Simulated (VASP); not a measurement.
# InSb3N (Pm-3m) in VASP: notebook

One crystal, InSb3N, is run at these levels: PBE; tasks: single point, relaxation of cell and atoms.

Everything below comes from runs of VASP 6.6.1. Logs are shortened: lines on timing, memory, paths and dates and some standing lists are left out, and cuts for length are marked.

### Step 1. The structure

Symmetry: Pm-3m, No. 221, cubic system. Conventional cell: a = 3.990 Å, b = 3.990 Å, c = 3.990 Å, α = 90.00°, β = 90.00°, γ = 90.00°. Around In (site symmetry m-3m) lie 12 Sb at 2.82 Å. Sb (site symmetry 4/mmm) is surrounded by 2 N at 2.00 Å. N (site symmetry m-3m) has 6 Sb at 2.00 Å as nearest neighbours.

The cell comes from a database or a generator and needn't be the stable form of this composition.

### Step 2. Single point, PBE

INCAR

```
SYSTEM = InSb3N
ALGO = Normal
EDIFF = 1E-7
ENCUT = 520
GGA = PE
ISIF = 2
ISMEAR = 0
LASPH = .True.
LCHARG = .False.
LREAL = .False.
LWAVE = .False.
NBANDS = 24
NELM = 100
PREC = Accurate
SIGMA = 0.1
```

KPOINTS

```
k-points
0
Gamma
  4 4 4
  0 0 0
```

POSCAR

```
InSb3N
1.0
    3.9904599170      0.0000000000      0.0000000000
    0.0000000000      3.9904599170      0.0000000000
    0.0000000000      0.0000000000      3.9904599170
In Sb N
1 3 1
Direct
    0.0000000000      0.0000000000      0.0000000000
    0.5000000000      0.5000000000      0.0000000000
    0.0000000000      0.5000000000      0.5000000000
    0.5000000000      0.0000000000      0.5000000000
    0.5000000000      0.5000000000      0.5000000000
```

Potentials or basis: VASP PAW PBE potentials, release 64 (In_d, Sb, N).

Run with:

```console
$ cat potpaw_PBE.64/In_d/POTCAR potpaw_PBE.64/Sb/POTCAR potpaw_PBE.64/N/POTCAR > POTCAR
$ mpirun -np 1 vasp_std > vasp.out
```

OUTCAR:

```text
SYSTEM = InSb3N
   EDIFF = 1E-7
   ENCUT = 520
   GGA = PE
   ISIF = 2
   ISMEAR = 0
   LASPH = .True.
   LREAL = .False.
   NELM = 100
   PREC = Accurate

 ion  position               nearest neighbor table
   1  0.000  0.000  0.000-   2 2.82   3 2.82   4 2.82   3 2.82   4 2.82   2 2.82   3 2.82   3 2.82
                             2 2.82   4 2.82   4 2.82   2 2.82
   2  0.500  0.500  0.000-   5 2.00   5 2.00   4 2.82   1 2.82   3 2.82   4 2.82   3 2.82   1 2.82
                             4 2.82   4 2.82   1 2.82   3 2.82   3 2.82   1 2.82
   3  0.000  0.500  0.500-   5 2.00   5 2.00   4 2.82   1 2.82   1 2.82   2 2.82   1 2.82   4 2.82
                             1 2.82   2 2.82   4 2.82   2 2.82   2 2.82   4 2.82
   4  0.500  0.000  0.500-   5 2.00   5 2.00   3 2.82   1 2.82   1 2.82   2 2.82   2 2.82   3 2.82
                             2 2.82   2 2.82   1 2.82   3 2.82   1 2.82   3 2.82
   5  0.500  0.500  0.500-   2 2.00   3 2.00   4 2.00   2 2.00   4 2.00   3 2.00

  LATTYP: Found a simple cubic cell.
 ALAT       =     3.9904599170

  Lattice vectors:

 A1 = (   3.9904599170,   0.0000000000,   0.0000000000)
 A2 = (   0.0000000000,   3.9904599170,   0.0000000000)
 A3 = (   0.0000000000,   0.0000000000,   3.9904599170)

Analysis of symmetry for initial positions (statically):
=====================================================================
 Subroutine PRICEL returns:
 Original cell was already a primitive cell.

 Routine SETGRP: Setting up the symmetry group for a
 simple cubic supercell.

 Subroutine GETGRP returns: Found 48 space group operations
 (whereof 48 operations were pure point group operations)
 out of a pool of 48 trial point group operations.

The static configuration has the point symmetry O_h .

Analysis of symmetry for dynamics (positions and initial velocities):
=====================================================================
 Subroutine PRICEL returns:
 Original cell was already a primitive cell.

 Routine SETGRP: Setting up the symmetry group for a
 simple cubic supercell.

 Subroutine GETGRP returns: Found 48 space group operations
 (whereof 48 operations were pure point group operations)
 out of a pool of 48 trial point group operations.

The dynamic configuration has the point symmetry O_h .

 Subroutine INISYM returns: Found 48 space group operations
 (whereof 48 operations are pure point group operations),
 and found     1 'primitive' translations

----------------------------------------------------------------------------------------

                                     Primitive cell

  volume of cell :      63.5432

  direct lattice vectors                    reciprocal lattice vectors
     3.990459917  0.000000000  0.000000000     0.250597681  0.000000000  0.000000000
     0.000000000  3.990459917  0.000000000     0.000000000  0.250597681  0.000000000
     0.000000000  0.000000000  3.990459917     0.000000000  0.000000000  0.250597681

  length of vectors
     3.990459917  3.990459917  3.990459917     0.250597681  0.250597681  0.250597681

  position of ions in fractional coordinates (direct lattice)
     0.000000000  0.000000000  0.000000000
     0.500000000  0.500000000  0.000000000
     0.000000000  0.500000000  0.500000000
     0.500000000  0.000000000  0.500000000
     0.500000000  0.500000000  0.500000000

  ion indices of the primitive-cell ions
   primitive index   ion index
                 1           1
                 2           2
                 3           3
                 4           4
                 5           5

----------------------------------------------------------------------------------------

 KPOINTS: k-points

Automatic generation of k-mesh.
 Grid dimensions read from file:
 generate k-points for:    4    4    4

 Generating k-lattice:

  Cartesian coordinates                     Fractional coordinates (reciprocal lattice)
     0.062649420  0.000000000  0.000000000     0.250000000  0.000000000  0.000000000
     0.000000000  0.062649420  0.000000000     0.000000000  0.250000000  0.000000000
     0.000000000  0.000000000  0.062649420     0.000000000  0.000000000  0.250000000

  Length of vectors
     0.062649420  0.062649420  0.062649420

  Shift w.r.t. Gamma in fractional coordinates (k-lattice)
     0.000000000  0.000000000  0.000000000

 Subroutine IBZKPT returns following result:
 ===========================================

 Found     10 irreducible k-points:

 Following reciprocal coordinates:
            Coordinates               Weight
  0.000000  0.000000  0.000000      1.000000
  0.250000  0.000000  0.000000      6.000000
  0.500000  0.000000  0.000000      3.000000
  0.250000  0.250000  0.000000     12.000000
  0.500000  0.250000  0.000000     12.000000
  0.500000  0.500000  0.000000      3.000000
  0.250000  0.250000  0.250000      8.000000
  0.500000  0.250000  0.250000     12.000000
  0.500000  0.500000  0.250000      6.000000
  0.500000  0.500000  0.500000      1.000000
   k-points           NKPTS =     10   k-points in BZ     NKDIM =     10   number of bands    NBANDS=     24
   number of dos      NEDOS =    301   number of ions     NIONS =      5
   total plane-waves  NPLWV =  27000
   dimension x,y,z NGX =    30 NGY =   30 NGZ =   30
   dimension x,y,z NGXF=    60 NGYF=   60 NGZF=   60
   ions per type =               1   3   1
   NGX,Y,Z   is equivalent  to a cutoff of  12.50, 12.50, 12.50 a.u.
   NGXF,Y,Z  is equivalent  to a cutoff of  25.00, 25.00, 25.00 a.u.
 SYSTEM =  InSb3N
   PREC   = accura    normal or accurate (medium, high low for compatibility)
   ISTART =      0    job   : 0-new  1-cont  2-samecut
   ICHARG =      2    charge: 1-file 2-atom 10-const
   ISPIN  =      1    spin polarized calculation?
   LNONCOLLINEAR =      F non collinear calculations
   LSORBIT =      F    spin-orbit coupling
   LASPH  =      T    aspherical Exc in radial PAW
   ENCUT  =  520.0 eV  38.22 Ry    6.18 a.u.   7.42  7.42  7.42*2*pi/ulx,y,z
   NELM   =    100;   NELMIN=  2; NELMDL= -5     # of ELM steps
   EDIFF  = 0.1E-06   stopping-criterion for ELM
   LREAL  =      F    real-space projection
   EDIFFG = 0.1E-05   stopping-criterion for IOM
   NSW    =      0    number of steps for IOM
   IBRION =     -1    ionic relax: 0-MD 1-quasi-New 2-CG
   NFREE  =      0    steps in history (QN), initial steepest desc. (CG)
   ISIF   =      2    stress and relaxation
   ISYM   =      2    0-nonsym 1-usesym 2-fastsym
   POTIM  = 0.5000    time-step for ionic-motion
   TEBEG  =    0.0;   TEEND  =   0.0 temperature during run
   PSTRESS=    0.0 pullay stress
   NELECT =      33.0000    total number of electrons
   NUPDOWN=      -1.0000    fix difference up-down
   EMIN   =  10.00;   EMAX   =-10.00  energy-range for DOS
   EFERMI =   0.00;   METHOD = LEGACY
   ISMEAR =     0;   SIGMA  =   0.10  broadening in eV -4-tet -1-fermi 0-gaus
   EFERMI_NEDOS =   21; number of points for ismear=-14 and -15
   IALGO  =     38    algorithm
   IMIX   =      4    mixing-type and parameters
     AMIX     =   0.40;   BMIX     =  1.00
     AMIX_MAG =   1.60;   BMIX_MAG =  1.00
  volume/ion in A,a.u.               =      12.71        85.76
  Fermi-wavevector in a.u.,A,eV,Ry     =   1.315901  2.486692 23.559784  1.731595
  Thomas-Fermi vector in A             =   2.446051
   LORBIT       =      0    0 simple, 1 ext, 2 COOP (PROOUT), +10 PAW based schemes
   GGA     = PE    functional components
   LHFCALC =     F    Hartree Fock is set to
   AEXX    =    0.0000 exact exchange contribution
   IVDW    =     0    specifies the selected vdW correction
   LEPSILON=     F    determine dielectric tensor
   LRPA    =     F    only Hartree local field effects (RPA)
 non-spin polarized calculation
 Gauss-broadening in eV      SIGMA  =   0.10
  energy-cutoff  :      520.00
  volume of cell :       63.54
 maximum number of plane-waves:      1743
 NGX is ok and might be reduce to    30
   NGX = 15   NGY = 15   NGZ = 15

 number of electron      33.0000012 magnetization

 Free energy of the ion-electron system (eV)
  ---------------------------------------------------
  ext. energy  EPLUGINS =         0.00000000
  ---------------------------------------------------
  free energy    TOTEN  =        -7.18978281 eV

  energy without entropy =       -7.17950695  energy(sigma->0) =       -7.18464488

 E-fermi :  17.8257     XC(G=0): -13.2236

 val. band max:       17.7900857924   @ k =   0.2500   0.2500   0.2500
 cond. band min:      17.9372163989   @ k =   0.5000   0.5000   0.0000
 fundamental gap:      0.1471306064
 Fermi energy:        17.8256925999

 k-point     1 :       0.0000    0.0000    0.0000
  band No.  band energies     occupation
      1      -3.9195      2.00000
      2       2.0914      2.00000
      3       2.0914      2.00000
      4       2.2809      2.00000
      5       2.2809      2.00000
      6       2.2809      2.00000
[... 16 lines left out ...]
     23      24.1214      0.00000
     24      24.1214      0.00000

 k-point     2 :       0.2500    0.0000    0.0000
  band No.  band energies     occupation
      1      -3.6484      2.00000
      2       2.0344      2.00000
      3       2.1154      2.00000
      4       2.1935      2.00000
      5       2.1935      2.00000
      6       2.2808      2.00000
[... 16 lines left out ...]
     23      23.8447      0.00000
     24      25.6325      0.00000

 k-point     3 :       0.5000    0.0000    0.0000
  band No.  band energies     occupation
      1      -3.3109      2.00000
      2       1.5935      2.00000
      3       2.1129      2.00000
      4       2.1129      2.00000
      5       2.1396      2.00000
      6       2.2806      2.00000
[... 16 lines left out ...]
     23      23.3512      0.00000
     24      24.5426      0.00000
[... 136 lines left out ...]
 k-point     9 :       0.5000    0.5000    0.2500
  band No.  band energies     occupation
      1      -2.7993      2.00000
      2       1.8857      2.00000
      3       1.8857      2.00000
      4       1.9766      2.00000
      5       2.2786      2.00000
      6       2.3762      2.00000
[... 16 lines left out ...]
     23      24.7571      0.00000
     24      26.2369      0.00000

 k-point    10 :       0.5000    0.5000    0.5000
  band No.  band energies     occupation
      1      -2.6256      2.00000
      2       1.7252      2.00000
      3       1.7252      2.00000
      4       1.7252      2.00000
      5       2.3885      2.00000
      6       2.3885      2.00000
[... 16 lines left out ...]
     23      25.8685      0.00000
     24      25.8685      0.00000

------------------------ aborting loop because EDIFF is reached ----------------------------------------

  FORCE on cell =-STRESS in cart. coord.  units (eV):
  Direction    XX          YY          ZZ          XY          YZ          ZX
  --------------------------------------------------------------------------------------
  -------------------------------------------------------------------------------------
  Total       60.5805376     60.5805376     60.5805376      0.0000000      0.0000000     -0.0000000
  in kB     1527.4775893   1527.4775893   1527.4775893      0.0000000      0.0000000     -0.0000000
  external PRESSURE =    1527.4775893 kB  Pullay stress =       0.0000000 kB

 VOLUME and BASIS-vectors are now :
 -----------------------------------------------------------------------------
  energy-cutoff  :      520.00
  volume of cell :       63.54
      direct lattice vectors                 reciprocal lattice vectors
     3.990459917  0.000000000  0.000000000     0.250597681  0.000000000  0.000000000
     0.000000000  3.990459917  0.000000000     0.000000000  0.250597681  0.000000000
     0.000000000  0.000000000  3.990459917     0.000000000  0.000000000  0.250597681

 POSITION                                       TOTAL-FORCE (eV/Angst)
 -----------------------------------------------------------------------------------
      0.00000      0.00000      0.00000         0.000000      0.000000      0.000000
      1.99523      1.99523      0.00000         0.000000      0.000000      0.000000
      0.00000      1.99523      1.99523         0.000000      0.000000      0.000000
      1.99523      0.00000      1.99523         0.000000      0.000000      0.000000
      1.99523      1.99523      1.99523         0.000000      0.000000      0.000000
 -----------------------------------------------------------------------------------
    total drift:                                0.000000      0.000000      0.000000

  FREE ENERGIE OF THE ION-ELECTRON SYSTEM (eV)
  ---------------------------------------------------
  free  energy   TOTEN  =        -7.1897828077 eV

  energy  without entropy=       -7.1795069549  energy(sigma->0) =       -7.18464488
```

Run time: 16 s. Hardware: 1 thread of Intel Xeon Platinum 8559C (Emerald Rapids), shared host; peak memory 0.17 GiB.

Results:

```
Free energy            : -7.1898 eV
Pressure               : 152.7 GPa
Band gap on the k mesh : none (metal or under the smearing width)
```

Caveat: the k mesh is coarse (spacing up to 0.39 Å⁻¹), so the values aren't converged; the pressure on the cell as given is tens of GPa.

(Part 1 of 2 ends here.)
